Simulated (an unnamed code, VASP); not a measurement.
# In2Te3 (alpha-In2Te3 ferroelectric layer monolayer) in two plane-wave programs, part 2 of 2

Aim: how closely do two programs agree when they are given the same cell, functional and k mesh? Of the first pair: The structure shown is the start of the unnamed-code relaxation below; VASP solves that cell, so the two are compared at the walk's first step.

VASP 6.6.1 and the unnamed code.

So far: The structure; the unnamed code: relaxation, PBEsol with D3(BJ); VASP: single point, PBEsol with D3(BJ), start cell, pair 1.

## Step 3: VASP: single point, PBEsol with D3(BJ), start cell, pair 1 (continued)

Level of this step: PBEsol with D3(BJ); plane waves and PAW (Te, In_d) (VASP).

Numbers of over 12 decimals in the logs are rounded to 6 here.

OUTCAR, selected parts (step 3):

```text
ion  position               nearest neighbor table
   1  0.000  0.000  0.420-   4 2.92   4 2.92   4 2.92
   2  0.333  0.667  0.512-   4 2.80   5 3.15   5 3.15   5 3.15
   3  0.000  0.000  0.580-   5 2.83   5 2.83   5 2.83
   4  0.333  0.667  0.451-   2 2.80   1 2.92   1 2.92   1 2.92
   5  0.667  0.333  0.553-   3 2.83   3 2.83   3 2.83   2 3.15   2 3.15   2 3.15

  LATTYP: Found a hexagonal cell.
 ALAT       =     4.4000000000
 C/A-ratio  =    10.3982693182

 Subroutine GETGRP returns: Found  6 space group operations
 (whereof  6 operations were pure point group operations)

The static configuration has the point symmetry C_3v.

 Found     19 irreducible k-points:

   k-points           NKPTS =     19   k-points in BZ     NKDIM =     19   number of bands    NBANDS=     28

   dimension x,y,z NGX =    30 NGY =   30 NGZ =  300
   dimension x,y,z NGXF=    60 NGYF=   60 NGZF=  600

   ENCUT  =  400.0 eV  29.40 Ry    5.42 a.u.   7.18  7.18 74.61*2*pi/ulx,y,z

   NELECT =      44.0000    total number of electrons

 k-points in reciprocal lattice and weights: Automatic mesh
   0.00000000  0.00000000  0.00000000       0.007
   0.08333333  0.00000000  0.00000000       0.042
   0.16666667  0.00000000  0.00000000       0.042
   0.25000000  0.00000000  0.00000000       0.042
   0.33333333  0.00000000  0.00000000       0.042
   0.41666667  0.00000000  0.00000000       0.042
   0.50000000  0.00000000  0.00000000       0.021
   0.08333333  0.08333333  0.00000000       0.042
   0.16666667  0.08333333  0.00000000       0.083
[...]
0.33333333  0.25000000  0.00000000       0.083
   0.33333333  0.33333333  0.00000000       0.014

 dipolmoment           0.000000      0.000000      0.042168 electrons x Angstroem

 average (electrostatic) potential at core
       1 -96.8510       2 -96.2443       3 -96.5279       4-103.9854       5-103.8260

 E-fermi :  -2.5488

 k-point     1 :       0.0000    0.0000    0.0000
  band No.  band energies     occupation
    ...
     18      -3.8088      2.00000
     19      -3.7689      2.00000
     20      -3.7689      2.00000
     21      -2.9873      1.99969
     22      -2.9873      1.99969
     23      -2.3144      0.01825
     24      -1.7852      0.00000
     25      -0.0760      0.00000
     26       0.6848      0.00000
     27       0.6849      0.00000
    ...

 k-point     2 :       0.0833    0.0000    0.0000
  band No.  band energies     occupation
    ...
     18      -3.9658      2.00000
     19      -3.9105      2.00000
     20      -3.8562      2.00000
     21      -3.1872      1.99999
     22      -2.9418      1.99923
     23      -1.9493      0.00001
     24      -1.4106      0.00000
     25       0.1605      0.00000
     26       0.4231      0.00000
     27       0.8094      0.00000
    ...

 k-point     3 :       0.1667    0.0000    0.0000
  band No.  band energies     occupation
    ...
     18      -4.3010      2.00000
     19      -4.0645      2.00000
     20      -4.0195      2.00000
     21      -3.5538      2.00000
     22      -2.9082      1.99849
     23      -1.5782      0.00000
     24      -1.0761      0.00000
     25       0.0680      0.00000
     26       0.5366      0.00000
     27       1.0960      0.00000
    ...

 Edisp (eV)   -1.28116

  Total      -2.71034    -2.71034    -2.67286    -0.00000     0.00000     0.00000
  in kB      -5.66088    -5.66088    -5.58260    -0.00000     0.00000     0.00000
  external pressure =       -5.63 kB  Pullay stress =        0.00 kB

  energy-cutoff  :      400.00
  volume of cell :      767.10
      direct lattice vectors                 reciprocal lattice vectors
     4.400000000  0.000000000  0.000000000     0.227272727  0.131215963  0.000000000
    -2.200000000  3.810512000  0.000000000     0.000000000  0.262431925  0.000000000
     0.000000000  0.000000000 45.752385000     0.000000000  0.000000000  0.021856784

 POSITION                                       TOTAL-FORCE (eV/Angst)
 -----------------------------------------------------------------------------------
      0.00000      0.00000     19.20000        -0.000000     -0.000000      0.699270
      0.00000      2.54034     23.43982        -0.000000     -0.000000     -0.255814
      0.00000      0.00000     26.55238        -0.000000     -0.000000      0.726479
      0.00000      2.54034     20.63982        -0.000000      0.000000     -0.054204
      2.20000      1.27017     25.30238         0.000000      0.000000     -1.115731
 -----------------------------------------------------------------------------------
    total drift:                                0.000000      0.000125      0.002342

  FREE ENERGIE OF THE ION-ELECTRON SYSTEM (eV)
  ---------------------------------------------------
  free  energy   TOTEN  =       -18.6929352614 eV

  energy  without entropy=      -18.6928192743  energy(sigma->0) =      -18.69287727

 vacuum level on the upper side and lower side of the slab         2.420         1.965

 total charge
# of ion       s       p       d       tot
------------------------------------------
    1        1.385   1.957   0.017   3.359
    2        1.385   1.966   0.018   3.369
    3        1.382   2.002   0.021   3.405
    4        0.857   0.585   9.874  11.317
    5        0.807   0.611   9.899  11.318
--------------------------------------------------
tot          5.816   7.122  19.830  32.767

[... 3 further parts left out ...]
```

## Step 4: Side by side

Known differences besides the potentials themselves: the unnamed code cuts the interaction across the vacuum, VASP repeats the sheet with a dipole correction (LDIPOL); the data sets hold 74 valence electrons in the unnamed code (on its default PAW (the set named soft_2) files) and 44 in VASP; the cutoff is 420 eV in the unnamed code and 400 eV in VASP; the unnamed code makes its cores anew for this functional, VASP keeps those of its PBE data sets. Total energies have different zeros and are not compared.

Forces (eV/Å; atoms numbered as in POSCAR):

```
atom       unnamed x, y, z          VASP x, y, z
 Te1   0.000, 0.000, 0.715   0.000, 0.000, 0.699
 Te2  0.000, 0.000, -0.259  0.000, 0.000, -0.256
 Te3   0.000, 0.000, 0.715   0.000, 0.000, 0.726
 In4  0.000, 0.000, -0.060  0.000, 0.000, -0.054
 In5  0.000, 0.000, -1.111  0.000, 0.000, -1.116
```

The forces differ by 5.4 meV/Å r.m.s., which is 1.4 % of the r.m.s. force of 0.394 eV/Å (both taken over all components). Where the cell holds vacuum, a pressure given here is an average over it and none of the material.

## Step 5: unnamed code: relaxation, PBEsol with D3(BJ)

This run makes the geometry at which the two programs are then compared.

The structure compared here is the end of the unnamed-code relaxation.

This is the run of step 2 again, met here at its other cell.

## Step 6: VASP: single point, PBEsol with D3(BJ), relaxed cell, pair 2

The same cell, functional, mesh and smearing now go to VASP, with its own data sets.

INCAR

```
SYSTEM = In2Te3
PREC = Accurate
ENCUT = 400
EDIFF = 1E-06
NELM = 120
ISMEAR = -1
SIGMA = 0.05
LREAL = .FALSE.
ALGO = Normal
GGA = PS
IVDW = 12
NBANDS = 28
LORBIT = 11
LWAVE = .FALSE.
LCHARG = .FALSE.
ISIF = 2
LDIPOL = .TRUE.
IDIPOL = 3
DIPOL = 0.5 0.5 0.503
LVHAR = .TRUE.
LASPH = .TRUE.
GGA_COMPAT = .FALSE.
EFERMI = MIDGAP
NELMDL = -8
KPAR = 2
```

POSCAR

```
In2Te3
1.0
    4.2508336880      0.0000000000      0.0000000000
   -2.1254168440      3.6813299610      0.0000000000
    0.0000000000      0.0000000000     45.7523847111
Te In
3 2
Direct
    0.0000000000      0.0000000000      0.4218558516
    0.3333333333      0.6666666667      0.5110696655
    0.0000000000      0.0000000000      0.5819219893
    0.3333333333      0.6666666667      0.4520331178
    0.6666666667      0.3333333333      0.5495870912
```

KPOINTS

```
Automatic mesh
0
Gamma
12 12 1
0 0 0
```

Potentials, in the order of the species: Te and In_d (PBE family, release 64).

Started as:

```console
mpirun -np 2 vasp_std
```

Log:

```text
[banner, memory and clock lines left out]
running    2 mpi-ranks, on    1 nodes
[...]
[... a notice as in an earlier step ...]

 LDA part: xc-table for (Slater+PW92), standard interpolation
 POSCAR, INCAR and KPOINTS ok, starting setup
[...]
entering main loop
       N       E                     dE             d eps       ncg     rms          rms(c)
DAV:   1     0.286076270699E+03    0.28608E+03   -0.14131E+04  1376   0.923E+02
DAV:   2     0.961804483896E+01   -0.27646E+03   -0.27298E+03  1416   0.259E+02
DAV:   3    -0.169759562168E+02   -0.26594E+02   -0.26488E+02  1292   0.101E+02
DAV:   4    -0.179912150138E+02   -0.10153E+01   -0.10146E+01  1484   0.233E+01
[...]
DAV:  26    -0.175679791015E+02   -0.17951E-05   -0.11651E-08   720   0.746E-04    0.334E-04
DAV:  27    -0.175679811990E+02   -0.20974E-05   -0.36369E-08   800   0.661E-04    0.270E-04
DAV:  28    -0.175679817233E+02   -0.52436E-06   -0.49711E-09   720   0.711E-04
   1 F= -.18954072E+02 E0= -.18954025E+02  d E =-.957172E-04
```

Parts of OUTCAR (step 6):

```text
 Edisp (eV)   -1.38609

  Total       0.02254     0.02254     0.06914     0.00000     0.00000     0.00000
  in kB       0.05044     0.05044     0.15473     0.00000     0.00000     0.00000
  external pressure =        0.09 kB  Pullay stress =        0.00 kB

 POSITION                                       TOTAL-FORCE (eV/Angst)
 -----------------------------------------------------------------------------------
      0.00000      0.00000     19.30091        -0.000000     -0.000000     -0.019940
     -0.00000      2.45422     23.38266        -0.000000      0.000000      0.006218
      0.00000      0.00000     26.62432        -0.000000     -0.000000      0.016503
     -0.00000      2.45422     20.68159        -0.000000      0.000000      0.002621
      2.12542      1.22711     25.14492         0.000000     -0.000000     -0.005403
 -----------------------------------------------------------------------------------
    total drift:                                0.000000      0.000000      0.000029

  FREE ENERGIE OF THE ION-ELECTRON SYSTEM (eV)
  ---------------------------------------------------
  free  energy   TOTEN  =       -18.9540724461 eV

  energy  without entropy=      -18.9539767289  energy(sigma->0) =      -18.95402459

[... 1 part as in an earlier step ...]

[... 2 further parts left out ...]
[key lines of the parts left out:]
E-fermi :  -2.2446
```

## Step 7: Side by side

What differs besides the data sets and the points named for the pairs above, as far as they apply: the data sets hold 74 valence electrons in the unnamed code (on its default PAW (the set named soft_2) files) and 44 in VASP. Total energies have different zeros and are not compared.

The two programs side by side:

```
              quantity  unnamed  VASP  difference
gap on the k mesh (eV)   0.696  0.687      +0.009
```

The largest component of a force difference here is 21 meV/Å. A gap on the mesh is an upper bound, since the band edges may lie between its points. Where the cell holds vacuum, a pressure given here is an average over it and none of the material.

## Step 8: What came out

```
r.m.s. force difference (single point, PBEsol with D3(BJ), start cell, pair 1)           : 1.4 % of the r.m.s. force
difference in gap on the k mesh (single point, PBEsol with D3(BJ), relaxed cell, pair 2) : 0.0094 eV
r.m.s. force difference (single point, PBEsol with D3(BJ), relaxed cell, pair 2)         : 6.8 meV/Å
```

The r.m.s. force difference is 6.8 meV/Å (single point, PBEsol with D3(BJ), relaxed cell, pair 2), within the 12 meV/Å picked in this series as the mark of a large difference. The data sets hold unlike numbers of valence electrons (74 in the unnamed code and 44 in VASP), so part of the differences may come from the potentials. Such differences can come from data sets, numerical settings and the points named under the comparisons, not from the functional's error against experiment.

[Lines on the potential files, build, host, timing and source positions are cut from VASP's logs without a mark.]

[Logs are printed without paths, hosts, clocks, repeated set-up lines and the standing remarks that a program may print on its own settings, such as how far it seeks lower states.]

[Hosts, paths, dates, database ids (printed as entryN), source tags and the programs' standing remarks are cut or masked in the printed files.]

[VASP runs that did not converge can be left out without a line of their own.]
